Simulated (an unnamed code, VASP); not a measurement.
# Cross-check of VO2 (rutile prototype) between VASP and the unnamed code, part 2 of 2

One calculation is typed for both programs; each brings its own data sets and cutoff. How far apart do they land? The start cell is built, not measured: As first built, before any earlier steps moved the atoms: rutile prototype, lattice typed by the model. The structure shown is the end of the unnamed-code relaxation below.

VASP 6.6.1 and the unnamed code.

So far: Starting point; the unnamed code: relaxation, PBEsol.

### Step 3. VASP: single point, PBEsol

Level of this step: PBEsol, spin-polarised from a ferromagnetic start; plane waves and PAW (V_sv, O) (VASP).

The same cell, functional, mesh and smearing now go to VASP, with its own data sets and cutoff.

Lines of VASP's logs that name or quote its potential files are left out.

File INCAR:

```
SYSTEM = VO2
PREC = Accurate
ENCUT = 520
EDIFF = 1E-06
NELM = 100
ISMEAR = -1
SIGMA = 0.05
LREAL = .FALSE.
ALGO = Normal
GGA = PS
NBANDS = 35
ISPIN = 2
MAGMOM = 0.78 0.78 -0.03 -0.03 -0.03 -0.03
LASPH = .TRUE.
LMAXMIX = 4
LORBIT = 11
LWAVE = .FALSE.
LCHARG = .FALSE.
KPAR = 2
ISIF = 2
```

File POSCAR:

```
VO2
1.0
    4.5373025958      0.0000000000      0.0000000000
    0.0000000000      4.5373025958      0.0000000000
    0.0000000000      0.0000000000      2.8006703400
V O
2 4
Direct
    0.0000000000      0.0000000000      0.0000000000
    0.5000000000      0.5000000000      0.5000000000
    0.2989608956      0.2989608956      0.0000000000
    0.7010391044      0.7010391044      0.0000000000
    0.2010391044      0.7989608956      0.5000000000
    0.7989608956      0.2010391044      0.5000000000
```

File KPOINTS:

```
Automatic mesh
0
Gamma
5 5 8
0 0 0
```

Potentials, in the order of the species: V_sv and O (PBE family, release 64).

On the command line:

```sh
$ mpirun -np 2 vasp_std
```

Numbers of over 12 decimals in the logs are rounded to 6 here.

Output:

```text
[banner, memory and clock lines left out]
running    2 mpi-ranks, on    1 nodes
 distrk:  each k-point on    1 cores,    2 groups
 distr:  one band on    1 cores,    1 groups

 POSCAR found type information on POSCAR V O
 POSCAR found :  2 types and       6 ions
|                                                                             |
|               ----> ADVICE to this user running VASP <----                  |
|                                                                             |
|     You enforced a specific xc type in the INCAR file but a different       |
|     [... a line on the potential file left out ...]
|     I HOPE YOU KNOW WHAT YOU ARE DOING!                                     |
|                                                                             |

 LDA part: xc-table for (Slater+PW92), standard interpolation
 POSCAR, INCAR and KPOINTS ok, starting setup
 FFT: planning ... GRIDC
 FFT: planning ... GRID_SOFT
 FFT: planning ... GRID
 WAVECAR not read
 entering main loop
       N       E                     dE             d eps       ncg     rms          rms(c)
DAV:   1     0.628721183465E+03    0.62872E+03   -0.27274E+04  4224   0.156E+03
DAV:   2    -0.159726366494E+02   -0.64469E+03   -0.60499E+03  4427   0.489E+02
DAV:   3    -0.695850976011E+02   -0.53612E+02   -0.52633E+02  4513   0.149E+02
DAV:   4    -0.705542747504E+02   -0.96918E+00   -0.96672E+00  4818   0.204E+01
DAV:   5    -0.705647066828E+02   -0.10432E-01   -0.10426E-01  4748   0.217E+00    0.516E+01
DAV:   6    -0.583892069000E+02    0.12175E+02   -0.63301E+01  5075   0.796E+01    0.223E+01
DAV:   7    -0.567012541359E+02    0.16880E+01   -0.30613E+01  4526   0.645E+01    0.238E+01
DAV:   8    -0.546281672111E+02    0.20731E+01   -0.34698E+00  4278   0.211E+01    0.386E+00
DAV:   9    -0.546060960362E+02    0.22071E-01   -0.29979E-01  4658   0.447E+00    0.180E+00
DAV:  10    -0.546282454522E+02   -0.22149E-01   -0.35815E-02  4396   0.150E+00    0.170E+00
DAV:  11    -0.546488002645E+02   -0.20555E-01   -0.10408E-02  4925   0.101E+00    0.858E-01
DAV:  12    -0.546461563640E+02    0.26439E-02   -0.11284E-02  4758   0.945E-01    0.433E-01
DAV:  13    -0.546457532285E+02    0.40314E-03   -0.18431E-03  4353   0.382E-01    0.281E-01
DAV:  14    -0.546457394989E+02    0.13730E-04   -0.48188E-04  4398   0.189E-01    0.990E-02
DAV:  15    -0.546457575051E+02   -0.18006E-04   -0.10205E-04  4638   0.781E-02    0.173E-02
DAV:  16    -0.546457573714E+02    0.13375E-06   -0.80900E-06  4389   0.206E-02
   1 F= -.54645757E+02 E0= -.54631817E+02  d E =-.278811E-01  mag=     1.9433
```

Hardware: 2 MPI ranks of Intel Xeon 6975P-C (Granite Rapids), shared host.

Parts of OUTCAR (step 3):

```text
ion  position               nearest neighbor table
   1  0.000  0.000  0.000-   5 1.90   6 1.90   5 1.90   6 1.90   3 1.92   4 1.92
   2  0.500  0.500  0.500-   3 1.90   4 1.90   3 1.90   4 1.90   5 1.92   6 1.92
   3  0.299  0.299  0.000-   2 1.90   2 1.90   1 1.92
   4  0.701  0.701  0.000-   2 1.90   2 1.90   1 1.92
   5  0.201  0.799  0.500-   1 1.90   1 1.90   2 1.92
   6  0.799  0.201  0.500-   1 1.90   1 1.90   2 1.92

  LATTYP: Found a simple tetragonal cell.
 ALAT       =     4.5373025958
 C/A-ratio  =     0.6172544768

 Subroutine GETGRP returns: Found 16 space group operations
 (whereof  8 operations were pure point group operations)

The static configuration has the point symmetry D_2h.
 The point group associated with its full space group is D_4h.

 Found     30 irreducible k-points:

   k-points           NKPTS =     30   k-points in BZ     NKDIM =     30   number of bands    NBANDS=     35

   dimension x,y,z NGX =    36 NGY =   36 NGZ =   24
   dimension x,y,z NGXF=    72 NGYF=   72 NGZF=   48

   ENCUT  =  520.0 eV  38.22 Ry    6.18 a.u.   8.44  8.44  5.21*2*pi/ulx,y,z

   NELECT =      50.0000    total number of electrons

 k-points in reciprocal lattice and weights: Automatic mesh
   0.00000000  0.00000000  0.00000000       0.005
   0.20000000  0.00000000  0.00000000       0.020
   0.40000000  0.00000000  0.00000000       0.020
   0.20000000  0.20000000  0.00000000       0.020
   0.40000000  0.20000000  0.00000000       0.040
   0.40000000  0.40000000  0.00000000       0.020
   0.00000000  0.00000000  0.12500000       0.010
   0.20000000  0.00000000  0.12500000       0.040
   0.40000000  0.00000000  0.12500000       0.040
[...]
0.40000000  0.20000000  0.50000000       0.040
   0.40000000  0.40000000  0.50000000       0.020

 average (electrostatic) potential at core
       1 -75.1117       2 -75.1117       3 -69.3334       4 -69.3334       5 -69.3334
       6 -69.3334

 E-fermi :   6.5305

 spin component 1
 k-point     1 :       0.0000    0.0000    0.0000
  band No.  band energies     occupation
    ...
     25       5.4586      1.00000
     26       5.6516      1.00000
     27       6.2254      0.99777
     28       6.2254      0.99777
     29       6.2770      0.99376
     30       8.4546      0.00000
     31       8.5521      0.00000
     32      10.6961      0.00000
     33      10.6961      0.00000
     34      11.8999      0.00000
    ...

 k-point     2 :       0.2000    0.0000    0.0000
  band No.  band energies     occupation
    ...
     23       4.1403      1.00000
     24       4.8453      1.00000
     25       5.7293      1.00000
     26       5.9980      0.99998
     27       6.4197      0.90167
     28       6.5325      0.48998
     29       6.6215      0.13955
     30       8.3590      0.00000
     31       8.8109      0.00000
     32      10.5646      0.00000
    ...

 k-point     3 :       0.4000    0.0000    0.0000
  band No.  band energies     occupation
    ...
     22       3.4597      1.00000
     23       4.0562      1.00000
     24       4.4295      1.00000
     25       6.0828      0.99987
     26       6.2188      0.99804
     27       6.7879      0.00578
     28       6.8834      0.00086
     29       7.2440      0.00000
     30       7.8695      0.00000
     31       9.7446      0.00000
    ...

 k-point     4 :       0.2000    0.2000    0.0000
  band No.  band energies     occupation
    ...
     23       3.9587      1.00000
     24       4.7507      1.00000
     25       5.5094      1.00000
     26       6.1928      0.99884
     27       6.2322      0.99744
     28       6.8475      0.00176
     29       6.9498      0.00023
     30       8.2676      0.00000
     31       9.0311      0.00000
     32      10.3772      0.00000
    ...

 k-point     5 :       0.4000    0.2000    0.0000
  band No.  band energies     occupation
    ...
     23       3.6133      1.00000
     24       4.1797      1.00000
     25       5.8075      1.00000
     26       6.1502      0.99950
     27       6.4731      0.75906
     28       6.8408      0.00201
     29       7.4885      0.00000
     30       7.9600      0.00000
     31       9.7167      0.00000
     32      10.3755      0.00000
    ...

 k-point     6 :       0.4000    0.4000    0.0000
  band No.  band energies     occupation
    ...
     24       3.8363      1.00000
     25       5.4781      1.00000
     26       5.7940      1.00000
     27       6.2437      0.99678
     28       6.4804      0.73141
     29       7.8478      0.00000
     30       8.0142      0.00000
     31       9.8231      0.00000
     32      10.1674      0.00000
     33      10.5717      0.00000
    ...

  Total        0.1934338      0.1934338      0.3100120     -0.0000000      0.0000000      0.0000000
  in kB        5.3750858      5.3750858      8.6145292     -0.0000000      0.0000000      0.0000000
  external PRESSURE =       6.4549002 kB  Pullay stress =       0.0000000 kB

  energy-cutoff  :      520.00
  volume of cell :       57.66
      direct lattice vectors                 reciprocal lattice vectors
     4.537302596  0.000000000  0.000000000     0.220395263  0.000000000  0.000000000
     0.000000000  4.537302596  0.000000000     0.000000000  0.220395263  0.000000000
     0.000000000  0.000000000  2.800670340     0.000000000  0.000000000  0.357057375

 POSITION                                       TOTAL-FORCE (eV/Angst)
 -----------------------------------------------------------------------------------
      0.00000      0.00000      0.00000         0.000000     -0.000000      0.000000
      2.26865      2.26865      1.40034         0.000000     -0.000000      0.000000
      1.35648      1.35648      0.00000        -0.018447     -0.018447      0.000000
      3.18083      3.18083      0.00000         0.018447      0.018447     -0.000000
      0.91218      3.62513      1.40034         0.018447     -0.018447      0.000000
      3.62513      0.91218      1.40034        -0.018447      0.018447     -0.000000
 -----------------------------------------------------------------------------------
    total drift:                                0.000000      0.000000      0.000000

  FREE ENERGIE OF THE ION-ELECTRON SYSTEM (eV)
  ---------------------------------------------------
  free  energy   TOTEN  =       -54.6457573714 eV

  energy  without entropy=      -54.6178762656  energy(sigma->0) =      -54.63181682

 total charge
# of ion       s       p       d       tot
------------------------------------------
    1        2.297   6.365   2.962  11.624
    2        2.297   6.365   2.962  11.624
    3        1.569   3.471   0.000   5.039
    4        1.569   3.471   0.000   5.039
    5        1.569   3.471   0.000   5.039
    6        1.569   3.471   0.000   5.039
--------------------------------------------------
tot         10.867  26.614   5.925  43.406

 magnetization (x)
# of ion       s       p       d       tot
------------------------------------------
    1        0.012   0.012   0.970   0.995
    2        0.012   0.012   0.970   0.995
    3       -0.002  -0.039   0.000  -0.041
    4       -0.002  -0.039   0.000  -0.041
    5       -0.002  -0.039   0.000  -0.041
    6       -0.002  -0.039   0.000  -0.041
--------------------------------------------------
tot          0.017  -0.133   1.940   1.824

[... 6 further parts left out ...]
```

The magnetic state follows from one typed start and may not be the lowest. Oxides and halides of V are often magnetic insulators, and a metal at this level, without U or exact exchange, may be an artefact.

### Step 4. Comparison

Known differences besides the PAW data sets themselves: VASP starts from the moments at which the unnamed code ended; the cutoff is 420 eV in the unnamed code and 520 eV in VASP; the unnamed code makes its cores anew for this functional, VASP keeps those of its PBE data sets; the unnamed code's pressure holds a Pulay correction, VASP's none; site moments are counted in spheres of each program's own size. Total energies have different zeros and are not compared.

Compared:

```csv
quantity,unnamed code,VASP,difference
pressure (GPa),-0.01,0.65,-0.65
total moment (μB),1.95,1.94,0.00
moment on V1 (μB),0.78,0.99,-0.21
moment on V2 (μB),0.78,0.99,-0.21
```

At this near-relaxed geometry the largest component of a force difference is 19 meV/Å.

### Step 5. What moves the difference

The difference is large enough to ask for its cause, so further runs change the set-up of one program at a time, as the table lists.

```
                                                            run  r.m.s. force difference (meV/Å)
                                                       as above                               12
VASP with the data sets V_sv_GW and O_GW and a cutoff of 670 eV                              2.6
   VASP with the data sets V_sv and O_h and a cutoff of 1230 eV                              6.7
```

### Step 6. Summary of results

```yaml
r_m_s_force_difference_single_point_pbesol: 12 meV/Å
difference_in_pressure_single_point_pbesol: -0.65 GPa
```

What this shows: The r.m.s. force difference is 12 meV/Å (single point, PBEsol), at about the 12 meV/Å picked in this series as the mark of a large difference. For single point, PBEsol: with VASP with the data sets V_sv_GW and O_GW and a cutoff of 670 eV the r.m.s. force difference shrinks in size, from 12 to 2.6 meV/Å. Differences of this kind measure data sets and numerical settings, not the functional's error against experiment.

[Lines on the potential files, build, host, timing and source positions are cut from VASP's logs without a mark.]

[Logs are printed without paths, hosts, clocks, repeated set-up lines and the standing remarks that a program may print on its own settings, such as how far it seeks lower states.]

[Hosts, paths, dates, database ids (printed as entryN), source tags and the programs' standing remarks are cut or masked in the printed files.]
